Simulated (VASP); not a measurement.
Method: PBE GGA, VASP's PBE PAW potentials (set 64) (plane waves; VASP).

The input files of a VASP run:

File KPOINTS:
```
Automatic mesh
0
Gamma
4 4 4
0.5 0.5 0.5
```

### INCAR
```
ISPIN  =  2
PREC  =  Accurate
SIGMA  =  0.5   # width (eV)
GGA  =  PE   # PBE
LWAVE  =  F
EDIFF  =  1E-03
NELM  =  100   # most electronic steps
ENCUT  =  400
ALGO  =  Normal   # blocked Davidson
ISIF  =  2   # forces and stress, cell fixed
LASPH  =  T   # aspherical one-centre terms
LORBIT  =  11   # lm-projected
ISMEAR  =  1
LCHARG  =  F
LREAL  =  F
SYSTEM  =  FeO
LMAXMIX  =  4
```

### POSCAR
```
FeO
1
    0.0000000000     2.1491170000     2.1491170000
    2.1491170000     0.0000000000     2.1491170000
    2.1491170000     2.1491170000     0.0000000000
Fe O
1 1
Direct
  0.0000000000   0.0000000000   0.0000000000
  0.5000000000   0.5000000000   0.5000000000
```

POTCAR, in this order: Fe O (PBE.64 set). Program: vasp_std. The INCAR's line for the spin-polarised start is left out here.

The run wrote:

OUTCAR:
```
 ion  position               nearest neighbor table
   1  0.000  0.000  0.000-   2 2.15   2 2.15   2 2.15   2 2.15   2 2.15   2 2.15
   2  0.500  0.500  0.500-   1 2.15   1 2.15   1 2.15   1 2.15   1 2.15   1 2.15
  LATTYP: Found a face centered cubic cell.
 ALAT       =     4.2982340000
 Subroutine PRICEL returns:
 Original cell was already a primitive cell.
 Subroutine GETGRP returns: Found 48 space group operations
The static configuration has the point symmetry O_h .
The dynamic configuration has the point symmetry O_h .
The overall configuration has the point symmetry O_h .
 Subroutine INISYM returns: Found 48 space group operations
 Subroutine IBZKPT returns following result:
 Found     10 irreducible k-points:

 Following reciprocal coordinates:
            Coordinates               Weight
  0.125000  0.125000  0.125000      8.000000
  0.375000  0.125000  0.125000     24.000000
 -0.375000  0.125000  0.125000     24.000000
 -0.125000  0.125000  0.125000     24.000000
  0.375000  0.375000  0.125000     24.000000
 -0.375000  0.375000  0.125000     48.000000
 -0.125000  0.375000  0.125000     48.000000
 -0.375000 -0.375000  0.125000     24.000000
  0.375000  0.375000  0.375000      8.000000
 -0.375000  0.375000  0.375000     24.000000
   k-points           NKPTS =     10   k-points in BZ     NKDIM =     10   number of bands    NBANDS=     13
   number of dos      NEDOS =    301   number of ions     NIONS =      2
   total plane-waves  NPLWV =   8000
   dimension x,y,z NGX =    20 NGY =   20 NGZ =   20
   dimension x,y,z NGXF=    40 NGYF=   40 NGZF=   40
   ions per type =               1   1
   PREC   = accura    normal or accurate (medium, high low for compatibility)
   ISTART =      0    job   : 0-new  1-cont  2-samecut
   ICHARG =      2    charge: 1-file 2-atom 10-const
   ISPIN  =      2    spin polarized calculation?
   LNONCOLLINEAR =      F non collinear calculations
   LSORBIT =      F    spin-orbit coupling
   INIWAV =      1    electr: 0-lowe 1-rand  2-diag
   ENCUT  =  400.0 eV  29.40 Ry    5.42 a.u.   4.96  4.96  4.96*2*pi/ulx,y,z
   NELM   =    100;   NELMIN=  2; NELMDL= -5     # of ELM steps
   EDIFF  = 0.1E-02   stopping-criterion for ELM
   LREAL  =      F    real-space projection
   NLSPLINE    = F    spline interpolate recip. space projectors
   LMAXMIX     =    4 max onsite mixed and CHGCAR
   VOSKOWN=      0    Vosko Wilk Nusair interpolation
   EDIFFG = 0.1E-01   stopping-criterion for IOM
   NSW    =      0    number of steps for IOM
   NBLOCK =      1;   KBLOCK =      1    inner block; outer block
   IBRION =     -1    ionic relax: 0-MD 1-quasi-New 2-CG
   NFREE  =      0    steps in history (QN), initial steepest desc. (CG)
   ISIF   =      2    stress and relaxation
   ISYM   =      2    0-nonsym 1-usesym 2-fastsym
   TEIN   =    0.0    initial temperature
   TEBEG  =    0.0;   TEEND  =   0.0 temperature during run
   SMASS  =  -3.00    Nose mass-parameter (am)
   PSTRESS=    0.0 pullay stress
   NELECT =      14.0000    total number of electrons
   EFERMI =   0.00;   METHOD = LEGACY
   ISMEAR =     1;   SIGMA  =   0.50  broadening in eV -4-tet -1-fermi 0-gaus
   IALGO  =     38    algorithm
   LDIAG  =      T    sub-space diagonalisation (order eigenvalues)
   IMIX   =      4    mixing-type and parameters
     AMIX     =   0.40;   BMIX     =  1.00
     AMIX_MAG =   1.60;   BMIX_MAG =  1.00
     AMIN     =   0.10
   GGA     = PE    functional components
   VOSKOWN =     0    Vosko Wilk Nusair interpolation
   LHFCALC =     F    Hartree Fock is set to
   LHFONE  =     F    Hartree Fock one center treatment
   AEXX    =    0.0000 exact exchange contribution
   IVDW    =     0    specifies the selected vdW correction
   LEPSILON=     F    determine dielectric tensor
   LRPA    =     F    only Hartree local field effects (RPA)
...
```

File OSZICAR:
```
       N       E                     dE             d eps       ncg     rms          rms(c)
DAV:   1     0.703737684730E+02    0.70374E+02   -0.63421E+03   528   0.108E+03
DAV:   2    -0.128514032089E+02   -0.83225E+02   -0.71719E+02   560   0.231E+02
DAV:   3    -0.176304341584E+02   -0.47790E+01   -0.47040E+01   615   0.670E+01
DAV:   4    -0.176782695951E+02   -0.47835E-01   -0.47816E-01   570   0.659E+00
DAV:   5    -0.176787394823E+02   -0.46989E-03   -0.46989E-03   572   0.692E-01    0.159E+01
DAV:   6    -0.155612675971E+02    0.21175E+01   -0.21088E+01   639   0.754E+01    0.187E+01
DAV:   7    -0.149581367127E+02    0.60313E+00   -0.40241E+00   677   0.466E+01    0.945E+00
DAV:   8    -0.149590193052E+02   -0.88259E-03   -0.22497E-01   666   0.702E+00    0.546E+00
DAV:   9    -0.149387385545E+02    0.20281E-01   -0.12363E-01   825   0.691E+00    0.132E+00
DAV:  10    -0.149364663488E+02    0.22722E-02   -0.37028E-02   734   0.463E+00    0.291E-01
DAV:  11    -0.149370555511E+02   -0.58920E-03   -0.40074E-03   554   0.723E-01
   1 F= -.14937056E+02 E0= -.14947252E+02  d E =0.305906E-01  mag=     4.0262
```

### OUTCAR
```
------------------------ aborting loop because EDIFF is reached ----------------------------------------
  FORCE on cell =-STRESS in cart. coord.  units (eV):
  Direction    XX          YY          ZZ          XY          YZ          ZX
  --------------------------------------------------------------------------------------
  Total       -0.4202298     -0.4202298     -0.4202298      0.0000000      0.0000000      0.0000000
  in kB      -33.9146441    -33.9146441    -33.9146441      0.0000000      0.0000000      0.0000000
  external PRESSURE =     -33.9146441 kB  Pullay stress =       0.0000000 kB
  volume of cell :       19.85
      direct lattice vectors                 reciprocal lattice vectors
     0.000000000  2.149117000  2.149117000    -0.232653690  0.232653690  0.232653690
     2.149117000  0.000000000  2.149117000     0.232653690 -0.232653690  0.232653690
     2.149117000  2.149117000  0.000000000     0.232653690  0.232653690 -0.232653690
 POSITION                                       TOTAL-FORCE (eV/Angst)
 -----------------------------------------------------------------------------------
      0.00000      0.00000      0.00000         0.000000      0.000000      0.000000
      2.14912      2.14912      2.14912        -0.000000     -0.000000     -0.000000
 -----------------------------------------------------------------------------------
    total drift:                                0.000000      0.000000      0.000000
  FREE ENERGIE OF THE ION-ELECTRON SYSTEM (eV)
  ---------------------------------------------------
  free  energy   TOTEN  =       -14.9370555511 eV

  energy  without entropy=      -14.9676461235  energy(sigma->0) =      -14.94725241

 total charge

# of ion       s       p       d       tot
------------------------------------------
    1        0.290   0.364   6.087   6.741
    2        1.582   3.459   0.000   5.041
--------------------------------------------------
tot          1.872   3.823   6.087  11.781

 magnetization (x)

# of ion       s       p       d       tot
------------------------------------------
    1        0.026   0.022   3.593   3.640
    2        0.031   0.284   0.000   0.315
--------------------------------------------------
tot          0.057   0.305   3.593   3.955
```
(Selected blocks of OUTCAR.)

At this cut-off the stress carries a Pulay error, which pulls relaxed volumes low.  The run has a spin-polarised start. Other spin orders were not tried in this run.

The structure comes from a computed database's FeO entry; how it stands against other phases isn't given here. The cell was not relaxed at this level. The k-mesh is coarse (spacing up to 0.63 per Å, 2π included), so the numbers may not be converged in it. The run is one of a series of settings (EDIFF = 1E-03, ISMEAR = 1, SIGMA = 0.5, KPOINTS 4×4×4 Γ-centred mesh shifted by (0.5, 0.5, 0.5) against the base run), some of them coarse on purpose.
